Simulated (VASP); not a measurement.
Calculation: LDA (Ceperley-Alder, Perdew-Zunger), VASP's LDA PAW potentials (set 64) (plane waves; VASP 6.6.1).

Gaps are without spin-orbit coupling. The MgS2 cell is elastically unstable at this level (it fails the Born criteria), so its gap is that of a structure held by symmetry.

**Question.** Order these relaxed crystals by band gap, smallest first: ZrS2, P-3m1 (164); MgS2, C2/m (12); BeTe, F-43m (216); NaAuO2, C2/m (12).

**Answer.** ZrS2, P-3m1 (164) (0.45 eV), MgS2, C2/m (12) (0.89 eV), NaAuO2, C2/m (12) (1.21 eV), BeTe, F-43m (216) (1.78 eV)
